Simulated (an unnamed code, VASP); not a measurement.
**Cross-check of ZnO (ZnO, wurtzite, strained to GaN (0001)) between VASP and the unnamed code**

Wanted: the spread between two codes on one cell, functional and k mesh. The structure shown is the start of the unnamed-code relaxation below; VASP solves that cell, so the two are compared at the walk's first step.

Calculated with the unnamed code; plane waves, with VASP 6.6.1 beside it; PBE and PBEsol.

### Step 1. The starting structure

It takes space group P6_3mc (No. 186, hexagonal). Conventional cell: a = 3.189 Å, b = 3.189 Å, c = 5.256 Å, α = 90.00°, β = 90.00°, γ = 120.00°. Zn has 4 O at 1.94 to 2.01 Å nearest. O has 4 Zn at 1.94 to 2.01 Å nearest. Farther neighbours and most contacts between anions are not listed.

### Step 2. The unnamed code: relaxation, PBE

The unnamed code runs on its default PAW (the set named soft_2) files.

The two programs are compared at the cell with which this relaxation starts, whose forces are those of its first step.

Contents of input.yaml:

```yaml
crystal:
  lattice:
    - [3.189, 0.0, 0.0]
    - [-1.5945, 2.7617550127, 0.0]
    - [0.0, 0.0, 5.2558656923]
  atoms:
    - { symbol: Zn, position: [0.3333333333, 0.6666666667, 0.0] }
    - { symbol: O, position: [0.3333333333, 0.6666666667, 0.382] }
    - { symbol: Zn, position: [0.6666666667, 0.3333333333, 0.5] }
    - { symbol: O, position: [0.6666666667, 0.3333333333, 0.882] }
hamiltonian:
  xc: pbe
kpoints:
  mp_grid: { grid: [12, 12, 6] }
scf:
  occupations: { method: fixed }
  convergence: { dr2_threshold: 1.0e-09 }
output:
  eigenvalues: true
relax:
  cell: { fix: [a, b, alpha, beta, gamma] }
  f_tol: 0.01
  max_steps: 40
checkpoint:
  write: other_face.b.run
  compress: false
  write_wavefunctions: false
```

Command:

```bash
$ dft run input.yaml --threads 8 --pin off --max-ram 24576MiB --backend cpu --events-out ev --progress --plain --runs-dir out
```

Numbers of over 12 decimals in the logs are rounded to 6 here.

The log of the run:

```text
Warning: relax.cell: scf.convergence.dr2_threshold = 1e-9 eV is looser than the 4e-10 eV advised for a relaxation that steers and ends on the stress (1e-10 eV for each atom of the cell: 4). What an SCF threshold leaves in a stress goes as its square root, and in the free energy as the threshold itself, and one threshold admits the most on a small cell: [figures from the program's tests cut] Set scf.convergence.dr2_threshold to 4e-10 eV or tighter. The threshold is an SCF's pass mark: one that does not reach it within its budget of iterations ends unconverged, or closes short of it on a stop that the run arms, and scf.convergence.dr2_threshold's page says what that costs each kind of run
Engine: dft, aarch64-unknown-linux-gnu
Pseudopotentials: kind: paw
Pseudopotential: Zn, paw, valence charge 12, recommended cutoff 420 eV (normal), Zn.paw
Pseudopotential: O, paw, valence charge 6, recommended cutoff 420 eV (normal), O.paw
Functional definition: PBE
  parameter kappa = 0.804
  parameter beta = 0.066725
  exchange = pbe_x(kappa = kappa, mu = beta*pi^2/3)
  correlation = pbe_c(beta = beta)
Crystal: 4 atoms, lattice volume = 46.290 Å³
Basis set: ecut = 420 eV, 917 PW (Γ), exchange–correlation on 48×48×72 points (8 copies of the dense FFT grid, shifted against one another)
Bands: 22, of which v1, the nominal top of the filled ones, is band 18 counted from 1 (17 counted from 0)
Symmetry: 12 space group operations
Space group: P63mc (ITA 186), of the structure as read, at distance tolerance 3.6e-5 Å
k-points: 76 of 864 (time reversal used)
Non-local potential: Zn, projectors of the file, l = 0: 2, l = 1: 2, l = 2: 3, l = 3: 1
Non-local potential: O, projectors of the file, l = 0: 2, l = 1: 2, l = 2: 1
PAW form: soft (Blöchl's): semilocal exchange-correlation on the pseudo side does not see the compensation charge
PAW one-centre angular grid: Zn, 590 points (default); XC on 64 Gauss nodes
PAW one-centre angular grid: O, 110 points (default); XC on 64 Gauss nodes
Initial density: superposition of atomic densities (neutral atoms: chi_scale 0, normalization atom), corrected by the library's trained network
Initial wavefunctions: pseudopotential atomic-orbital guess
Functional: x = pbe(κ = 0.804, μ = 0.219515), c = pbe(β = 0.066725)
SCF iter   1: F=—  HF=-7773.590299 eV  |F-HF|=—  |Δ(HF+E_count)|=         —  Δρ=7.72e-4  dr2=9.58e-5  ethr=1.77e-3  ⟨swp⟩=5.3  Hψ=6828  notcnv=0  defer=144
preconditioner: auto → Resta (q_TF=auto, 2.616 Å⁻¹)  ε∞=7.4  [insulator: Δε(μ)=0.803 eV  Ē_g=12.913 eV  n_scr=22 (ndim 8)  ℏωp=32.7 eV  f_vac=0.029  ε∞_Penn≈7.4]
SCF iter   2: F=—  HF=-7773.591336 eV  |F-HF|=—  |Δ(HF+E_count)|=   1.04e-3  Δρ=4.01e-4  dr2=2.39e-5  ethr=2.66e-7  ⟨swp⟩=2.6  Hψ=4197  notcnv=0  defer=149
SCF iter   3: F=—  HF=-7773.591422 eV  |F-HF|=—  |Δ(HF+E_count)|=   8.62e-5  Δρ=2.38e-4  dr2=1.19e-5  ethr=6.63e-8  ⟨swp⟩=2.0  Hψ=2893  notcnv=0  defer=46
SCF iter   4: F=—  HF=-7773.591463 eV  |F-HF|=—  |Δ(HF+E_count)|=   4.10e-5  Δρ=1.03e-4  dr2=2.90e-6  ethr=3.31e-8  ⟨swp⟩=2.0  Hψ=2975  notcnv=0  defer=20
SCF iter   5: F=—  HF=-7773.591468 eV  |F-HF|=—  |Δ(HF+E_count)|=   4.94e-6  Δρ=2.88e-5  dr2=3.54e-7  ethr=8.06e-9  ⟨swp⟩=2.0  Hψ=2884  notcnv=0
SCF iter   6: F=—  HF=-7773.591469 eV  |F-HF|=—  |Δ(HF+E_count)|=   2.84e-7  Δρ=1.04e-5  dr2=3.80e-8  ethr=9.84e-10  ⟨swp⟩=2.0  Hψ=2882  notcnv=0
SCF iter   7: F=—  HF=-7773.591469 eV  |F-HF|=—  |Δ(HF+E_count)|=   8.44e-8  Δρ=1.82e-6  dr2=1.91e-9  ethr=1.06e-10  ⟨swp⟩=2.0  Hψ=2845  notcnv=0
SCF iter   8: F=-7773.591469 eV  HF=-7773.591469 eV  |F-HF|=1.56e-10  |Δ(HF+E_count)|=   2.65e-9  Δρ=7.94e-7  dr2=2.54e-10  ethr=2.78e-12  ⟨swp⟩=5.4  Hψ=7420  notcnv=0
SCF 1 converged in 8 iterations: F = -7773.591469 eV  dr2 = 2.54e-10
  greatest PAW one-centre occupation: 0.987 electrons in one spin orbital (limit 2), on the Zn atom at site 2 (counted from 0), in its partial waves of l = 2
relax step   1: F+E_penalty+E_count = -7773.59146860 eV  Δ(F+E_penalty+E_count) = +0.000e0 eV  max|allowed force component| = 2.989e-1 eV/Å  Δτ_max = 0.0000 Å  P = +9.610 GPa  Ω = 46.290 Å³  fix = [a, b, alpha, beta, gamma]  reactions: a +11.834, b +11.834 GPa  (8 SCF iters, accepted)
[...]
relax step   6: F+E_penalty+E_count = -7773.64233246 eV  Δ(F+E_penalty+E_count) = -8.153e-3 eV  max|allowed force component| = 2.178e-3 eV/Å  Δτ_max = 0.0000 Å  P = +4.296 GPa  Ω = 47.700 Å³  fix = [a, b, alpha, beta, gamma]  reactions: a +6.224, b +6.224 GPa  stress off target by 4.41e-1 GPa on what of the cell is left free  SCF on the basis re-selected at this cell (its energy is not comparable with the rows above)  (6 SCF iters)
[...]
relax step   7: F+E_penalty+E_count = -7773.64210147 eV  Δ(F+E_penalty+E_count) = +2.310e-4 eV  max|allowed force component| = 5.198e-5 eV/Å  Δτ_max = 0.0007 Å  P = +4.048 GPa  Ω = 47.774 Å³  energy of the carried Pulay correction = -3.362e-4 eV  fix = [a, b, alpha, beta, gamma]  reactions: a +6.060, b +6.060 GPa  (7 SCF iters, accepted)
[...]
relax step   8: F+E_penalty+E_count = -7773.64246986 eV  Δ(F+E_penalty+E_count) = -3.684e-4 eV  max|allowed force component| = 1.409e-4 eV/Å  Δτ_max = 0.0000 Å  P = +4.052 GPa  Ω = 47.774 Å³  fix = [a, b, alpha, beta, gamma]  reactions: a +6.060, b +6.060 GPa  stress off target by 3.48e-2 GPa on what of the cell is left free  SCF on the basis re-selected at this cell (its energy is not comparable with the rows above)  (4 SCF iters)
basis re-selected at this cell: Δ(F+E_penalty+E_count) = -3.684e-4 eV, ΔP = +0.004 GPa vs the last step (what re-selecting the basis moved, of the pressure what is left beyond the Pulay correction that the steps carried, after the strain that the cell walked since its last selection, with what the two solves' SCF thresholds leave and, on support functions, any second-order correction that the steps lacked; it is no m [...]
SCF converged after 4 iterations
Free energy (F): -7773.642470 eV
Harris-Foulkes:  -7773.642470 eV  (|F-HF|=2.44e-9)
Internal energy: -7773.642470 eV  (E = F + TS)
E sigma→0 (E₀):  -7773.642470 eV
Fermi energy:    7.198056 eV
--- Per-component energies (eV) ---
  E_band       = 63.674291
  E_kinetic    = 611.608060
  E_local      = -4003.297825  (includes V_loc(G=0)·N_el)
  E_nonlocal   = 1335.186143
  E_hartree    = 1644.598127
  E_xc         = -419.943548
  E_vxc        = -289.841947  (∫ρ·V_xc dr)
  E_paw        = -3980.349222  (= ΣΔE_a)
  E_vpaw       = -879.179769  (= ΣTr[D̂ρ^β])
  E_aug_tail   = 0.004245  (compensation charges beyond the density's cutoff)
  E_ewald      = -2961.448451
  E_smearing   = -0.000000  (= −TS)
  E_closure    = -0.000000  (closes the sum)
  Σ components = -7773.642470   (vs F -7773.642470, Δ=0.00e0)
--- Forces (eV/Å), atoms counted from 1 ---
  atom   1  Zn     0.00000000    -0.00000000    -0.00014347
  atom   2  O      0.00000000     0.00000000     0.00013823
  atom   3  Zn    -0.00000000     0.00000000    -0.00014347
  atom   4  O     -0.00000000    -0.00000000     0.00013823
  max |Σ_I F_I| component: 1.05e-5 eV/Å
--- Stress (GPa, compression-positive) ---
        6.060315       0.000000      -0.000000
        0.000000       6.060315       0.000000
       -0.000000       0.000000       0.034815
  P = ⅓ Tr σ = 4.0518 GPa (40.518 kbar)
--- Band table (eV; the first three rows and the last of 76) ---
  k-point 0: bands = [... 14 lower, 6.4294, 7.0376, 7.1981, 7.1981, 7.8989, 12.6324, 14.9432, 20.2483]
  k-point 1: bands = [... 14 lower, 6.4819, 6.4819, 7.1468, 7.1468, 8.5442, 12.2938, 15.2498, 19.5446]
  k-point 2: bands = [... 14 lower, 6.6240, 6.6240, 7.0077, 7.0077, 9.5338, 11.5188, 15.9761, 18.2248]
  k-point 75: bands = [... 14 lower, 4.6087, 4.6087, 5.7518, 5.7518, 14.9501, 14.9501, 15.0278, 15.0278]
--- Relaxed structure (6 steps of the walk, 6 accepted, 2 SCFs on fresh bases) ---
  F+E_penalty+E_count = -7773.64246986 eV   max|allowed force component| = 1.409e-4 eV/Å   (the final SCF, on the basis selected at the relaxed cell)
  cell:  # Å, volume = 47.7743 Å³
    - [3.189000, 0, 0]
    - [-1.594500, 2.761755, 0]
    - [0, 0, 5.424437]
  atoms:
    - { symbol: Zn, position: [0.333333, 0.666667, 0.00794098] }
    - { symbol: O, position: [0.333333, 0.666667, 0.374059] }
    - { symbol: Zn, position: [0.666667, 0.333333, 0.507941] }
    - { symbol: O, position: [0.666667, 0.333333, 0.874059] }
```

Wall time 7.8 s (8 threads of Arm Neoverse V2, shared host); peak memory 0.5 GiB.

### Step 3. VASP: single point, PBE, start cell, pair 1

The same cell, functional and mesh now go to VASP, with its own data sets.

Lines of VASP's logs that name or quote its potential files are left out.

Contents of INCAR:

```
SYSTEM = ZnO
PREC = Accurate
ENCUT = 520
EDIFF = 1E-06
NELM = 120
ISMEAR = 0
SIGMA = 0.01
LREAL = .FALSE.
ALGO = Normal
GGA = PE
NBANDS = 24
LORBIT = 11
LWAVE = .FALSE.
LCHARG = .FALSE.
ISIF = 2
LASPH = .TRUE.
GGA_COMPAT = .FALSE.
EFERMI = MIDGAP
KPAR = 2
```

Contents of POSCAR:

```
ZnO
1.0
    3.1890000000      0.0000000000      0.0000000000
   -1.5945000000      2.7617550000      0.0000000000
    0.0000000000      0.0000000000      5.2558660000
Zn O
2 2
Direct
    0.3333333333      0.6666666667      0.0000000000
    0.6666666667      0.3333333333      0.5000000000
    0.3333333333      0.6666666667      0.3820000358
    0.6666666667      0.3333333333      0.8820000358
```

Contents of KPOINTS:

```
Automatic mesh
0
Gamma
12 12 6
0 0 0
```

The projector-augmented-wave data sets are Zn and O (PBE family, release 64).

Command:

```bash
$ mpirun -np 2 vasp_std
```

The log of the run:

```text
[banner, memory and clock lines left out]
running    2 mpi-ranks, on    1 nodes
 distrk:  each k-point on    1 cores,    2 groups
 distr:  one band on    1 cores,    1 groups

 POSCAR found type information on POSCAR ZnO
 POSCAR found :  2 types and       4 ions
 LDA part: xc-table for (Slater+PW92), standard interpolation
 POSCAR, INCAR and KPOINTS ok, starting setup
 FFT: planning ... GRIDC
 FFT: planning ... GRID_SOFT
 FFT: planning ... GRID
 WAVECAR not read
 entering main loop
       N       E                     dE             d eps       ncg     rms          rms(c)
DAV:   1     0.288229386876E+03    0.28823E+03   -0.18772E+04  3664   0.223E+03
DAV:   2     0.661889652847E+01   -0.28161E+03   -0.26702E+03  4008   0.428E+02
DAV:   3    -0.205773147970E+02   -0.27196E+02   -0.26990E+02  4192   0.140E+02
DAV:   4    -0.209871874055E+02   -0.40987E+00   -0.40967E+00  4136   0.181E+01
DAV:   5    -0.209896819979E+02   -0.24946E-02   -0.24946E-02  4200   0.135E+00    0.154E+01
DAV:   6    -0.175778086214E+02    0.34119E+01   -0.88623E+00  6080   0.660E+01    0.957E+00
DAV:   7    -0.177701014987E+02   -0.19229E+00   -0.27781E+00  3728   0.181E+01    0.565E+00
DAV:   8    -0.177857504620E+02   -0.15649E-01   -0.59806E-01  5520   0.804E+00    0.168E+00
DAV:   9    -0.177324482739E+02    0.53302E-01   -0.13053E-01  5664   0.691E+00    0.312E-01
DAV:  10    -0.177355886522E+02   -0.31404E-02   -0.45381E-02  3680   0.149E+00    0.152E-01
DAV:  11    -0.177355382387E+02    0.50413E-04   -0.99143E-04  5168   0.384E-01    0.331E-02
DAV:  12    -0.177355964513E+02   -0.58213E-04   -0.88823E-05  4160   0.139E-01    0.319E-02
DAV:  13    -0.177355906070E+02    0.58443E-05   -0.24303E-05  5224   0.113E-01    0.106E-02
DAV:  14    -0.177355901160E+02    0.49100E-06   -0.10474E-05  4120   0.381E-02    0.398E-03
DAV:  15    -0.177355896050E+02    0.51097E-06   -0.10748E-06  2424   0.102E-02
   1 F= -.17735590E+02 E0= -.17735590E+02  d E =0.000000E+00
```

OUTCAR, selected parts (step 3):

```text
ion  position               nearest neighbor table
   1  0.333  0.667  0.000-   4 1.94   4 1.94   4 1.94   3 2.01
   2  0.667  0.333  0.500-   3 1.94   3 1.94   3 1.94   4 2.01
   3  0.333  0.667  0.382-   2 1.94   2 1.94   2 1.94   1 2.01
   4  0.667  0.333  0.882-   1 1.94   1 1.94   1 1.94   2 2.01

  LATTYP: Found a hexagonal cell.
 ALAT       =     3.1890000000
 C/A-ratio  =     1.6481235497

 Subroutine GETGRP returns: Found 12 space group operations
 (whereof  6 operations were pure point group operations)

The static configuration has the point symmetry C_3v.
 The point group associated with its full space group is C_6v.

 Found     76 irreducible k-points:

   k-points           NKPTS =     76   k-points in BZ     NKDIM =     76   number of bands    NBANDS=     24

   dimension x,y,z NGX =    24 NGY =   24 NGZ =   40
   dimension x,y,z NGXF=    48 NGYF=   48 NGZF=   80

   ENCUT  =  520.0 eV  38.22 Ry    6.18 a.u.   5.93  5.93  9.77*2*pi/ulx,y,z

   NELECT =      36.0000    total number of electrons

 k-points in reciprocal lattice and weights: Automatic mesh
   0.00000000  0.00000000  0.00000000       0.001
   0.08333333 -0.00000000  0.00000000       0.007
   0.16666667 -0.00000000  0.00000000       0.007
   0.25000000  0.00000000  0.00000000       0.007
   0.33333333 -0.00000000  0.00000000       0.007
   0.41666667  0.00000000  0.00000000       0.007
   0.50000000  0.00000000  0.00000000       0.003
   0.08333333  0.08333333  0.00000000       0.007
   0.16666667  0.08333333  0.00000000       0.014
[...]
0.33333333  0.25000000  0.50000000       0.014
   0.33333333  0.33333333  0.50000000       0.002

 average (electrostatic) potential at core
       1 -35.5890       2 -35.5890       3 -72.9892       4 -72.9892

 E-fermi :   1.8905

 k-point     1 :       0.0000    0.0000    0.0000
  band No.  band energies     occupation
    ...
     14       0.7485      2.00000
     15       0.7485      2.00000
     16       1.3152      2.00000
     17       1.4978      2.00000
     18       1.4978      2.00000
     19       2.2833      0.00000
     20       6.8526      0.00000
     21       9.5470      0.00000
     22      14.7126      0.00000
     23      14.7126      0.00000
    ...

 k-point     2 :       0.0833   -0.0000    0.0000
  band No.  band energies     occupation
    ...
     14       0.4778      2.00000
     15       0.6502      2.00000
     16       1.0093      2.00000
     17       1.2777      2.00000
     18       1.4411      2.00000
     19       2.8531      0.00000
     20       7.1589      0.00000
     21       9.5468      0.00000
     22      13.9105      0.00000
     23      14.7802      0.00000
    ...

 k-point     3 :       0.1667   -0.0000    0.0000
  band No.  band energies     occupation
    ...
     14      -0.2141      2.00000
     15       0.3699      2.00000
     16       0.3827      2.00000
     17       1.1388      2.00000
     18       1.2815      2.00000
     19       3.7658      0.00000
     20       7.8993      0.00000
     21       9.5473      0.00000
     22      12.5594      0.00000
     23      14.2349      0.00000
    ...

  Total        3.8044343      3.8044343      1.7807686      0.0000000      0.0000000      0.0000000
  in kB      131.6790606    131.6790594     61.6359521      0.0000000      0.0000000      0.0000000
  external PRESSURE =     108.3313574 kB  Pullay stress =       0.0000000 kB

  energy-cutoff  :      520.00
  volume of cell :       46.29
      direct lattice vectors                 reciprocal lattice vectors
     3.189000000  0.000000000  0.000000000     0.313577924  0.181044300  0.000000000
    -1.594500000  2.761755000  0.000000000     0.000000000  0.362088599  0.000000000
     0.000000000  0.000000000  5.255866000     0.000000000  0.000000000  0.190263603

 POSITION                                       TOTAL-FORCE (eV/Angst)
 -----------------------------------------------------------------------------------
     -0.00000      1.84117      0.00000        -0.000000     -0.000000      0.320301
      1.59450      0.92058      2.62793         0.000000     -0.000000      0.320301
     -0.00000      1.84117      2.00774        -0.000000      0.000000     -0.320301
      1.59450      0.92058      4.63567         0.000000     -0.000000     -0.320301
 -----------------------------------------------------------------------------------
    total drift:                                0.000000      0.000001     -0.001040

  FREE ENERGIE OF THE ION-ELECTRON SYSTEM (eV)
  ---------------------------------------------------
  free  energy   TOTEN  =       -17.7355896050 eV

  energy  without entropy=      -17.7355896050  energy(sigma->0) =      -17.73558961

 total charge
# of ion       s       p       d       tot
------------------------------------------
    1        0.467   0.516   9.915  10.898
    2        0.467   0.516   9.915  10.898
    3        1.549   3.476   0.000   5.025
    4        1.549   3.476   0.000   5.025
--------------------------------------------------
tot          4.033   7.983  19.830  31.846

[... 3 further parts left out ...]
```

The run ends at a pressure of 10.83 GPa, with forces up to 0.32 eV/Å.

### Step 4. Comparison

Known differences besides the potentials themselves: fixed occupations in the unnamed code, narrow Gaussian smearing in VASP; the cutoff is 420 eV in the unnamed code and 520 eV in VASP. Total energies have different zeros and are not compared.

Forces (eV/Å; atoms numbered as in POSCAR):

```csv
atom,"unnamed code x, y, z","VASP x, y, z"
Zn1,"0.000, 0.000, 0.299","0.000, 0.000, 0.320"
Zn2,"0.000, 0.000, 0.299","0.000, 0.000, 0.320"
O3,"0.000, 0.000, -0.299","0.000, 0.000, -0.320"
O4,"0.000, 0.000, -0.299","0.000, 0.000, -0.320"
```

The forces differ by 12 meV/Å r.m.s., which is 6.7 % of the r.m.s. force of 0.185 eV/Å (both taken over all components).

### Step 5. The unnamed code: relaxation, PBEsol

The two programs are compared at the cell with which this relaxation starts, whose forces are those of its first step. This pair takes another cell of the material, with 8 atoms against 4 for the pair before.

The structure compared here is the start of the unnamed-code relaxation; VASP solves that cell, so the two are compared at the walk's first step.

input.yaml, the sections that differ from step 2:

```yaml
crystal:
  lattice:
    - [3.189, 0.0, 0.0]
    - [0.0, 5.185, 0.0]
    - [0.0, 0.0, 5.6819926742]
  atoms:
    - { symbol: Zn, position: [0.0, 0.0, 0.0] }
    - { symbol: O, position: [0.0, 0.382, 0.0] }
    - { symbol: Zn, position: [0.5, 0.5, 0.1666666667] }
    - { symbol: O, position: [0.5, 0.882, 0.1666666667] }
    - { symbol: Zn, position: [0.5, 0.0, 0.5] }
    - { symbol: O, position: [0.5, 0.382, 0.5] }
    - { symbol: Zn, position: [0.0, 0.5, 0.6666666667] }
    - { symbol: O, position: [0.0, 0.882, 0.6666666667] }
hamiltonian:
  xc: pbesol
kpoints:
  mp_grid: { grid: [10, 6, 6] }
checkpoint:
  write: sol.b.run
  compress: false
  write_wavefunctions: false
# scf, output, relax: as in step 2
```

Command:

```bash
$ dft run input.yaml --threads 4 --pin off --max-ram 16384MiB --backend cpu --events-out ev --progress --plain --runs-dir out
```

The log of the run:

```text
[...]
Crystal: 8 atoms, lattice volume = 93.952 Å³
Basis set: ecut = 420 eV, 1845 PW (Γ), exchange–correlation on 48×72×80 points (8 copies of the dense FFT grid, shifted against one another)
Bands: 44, of which v1, the nominal top of the filled ones, is band 36 counted from 1 (35 counted from 0)
Symmetry: 8 space group operations
[...]
- [0, 5.185, 0]
    - [0, 0, 5.654630]
  atoms:
    - { symbol: Zn, position: [0.0, 0.000915588, -0.0013623] }
    - { symbol: O, position: [0, 0.381084, -0.00258095] }
    - { symbol: Zn, position: [0.5, 0.500916, 0.168029] }
    - { symbol: O, position: [0.5, 0.881084, 0.169248] }
    - { symbol: Zn, position: [0.5, 0.000915588, 0.498638] }
    - { symbol: O, position: [0.5, 0.381084, 0.497419] }
    - { symbol: Zn, position: [0, 0.500916, 0.668029] }
    - { symbol: O, position: [0, 0.881084, 0.669248] }
[key lines of the parts left out:]
SCF converged after 3 iterations
Free energy (F): -15368.506896 eV
Fermi energy:    7.366967 eV
P = ⅓ Tr σ = 1.0850 GPa (10.850 kbar)
```

Elapsed: 70 s, on 4 threads of Arm Neoverse V2, shared host; peak memory 0.57 GiB.

(Part 1 of 2 ends here.)

[Lines on the potential files, build, host, timing and source positions are cut from VASP's logs without a mark.]

[Logs are printed without paths, hosts, clocks, repeated set-up lines and the standing remarks that a program may print on its own settings, such as how far it seeks lower states.]

[Hosts, paths, dates, database ids (printed as entryN), source tags and the programs' standing remarks are cut or masked in the printed files.]

[VASP runs that did not converge can be left out without a line of their own.]
